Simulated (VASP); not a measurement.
Here is a VASP 6.6.1 calculation.

INCAR

```
SYSTEM = WSeS
PREC = Accurate
ENCUT = 600
EDIFF = 1E-7
ISMEAR = 0
SIGMA = 0.03
LREAL = .FALSE.
LASPH = .TRUE.
NELM = 80
ALGO = Normal
ISIF = 3
LWAVE = .FALSE.
LCHARG = .FALSE.
GGA = PS
IBRION = 2
NSW = 90
EDIFFG = -0.005
LATTICE_CONSTRAINTS = .TRUE. .TRUE. .FALSE.
```

File KPOINTS:

```
Automatic mesh
0
G
  12 12 1
  0 0 0
```

POSCAR

```
WSeS                                    
1.0
    3.2083652891      0.0000000000      0.0000000000
   -1.6041826446      2.7785258471      0.0000000000
    0.0000000000      0.0000000000     21.3211447300
  W               S               Se            
     1     1     1
Direct
     0.0000000000000000    1.0000000000000000    0.5027436025591816
     0.3333333300000021    0.6666666699999979    0.5746686144848940
     0.3333333300000021    0.6666666699999979    0.4225877829559244
```

Potentials or basis: VASP PAW PBE potentials, release 64 (W_sv, S, Se).

Command:

```bash
$ cat potpaw_PBE.64/W_sv/POTCAR potpaw_PBE.64/S/POTCAR potpaw_PBE.64/Se/POTCAR > POTCAR
$ mpirun -np 1 vasp_std > vasp.out
```

(1) Estimate the relaxed cell.

(2) Predict the space group after relaxing (to 0.05 Å).

(3) Estimate the relaxed volume.

Answers

(1) a = 3.209 Å, b = 3.209 Å, c = 21.321 Å, α = 90.00°, β = 90.00°, γ = 120.00°.

(2) P3m1 (No. 156).

(3) 63.37 Å³/atom.

Caveat: the PAW data sets were made with another functional, which shifts forces and pressure a little.

Cost: the PBEsol cell relaxation behind this (3 atoms in its input) took 2.8 min (wall time) on one MPI rank of AMD EPYC 9R45 (Zen 5). The host was shared, so the time is rough.
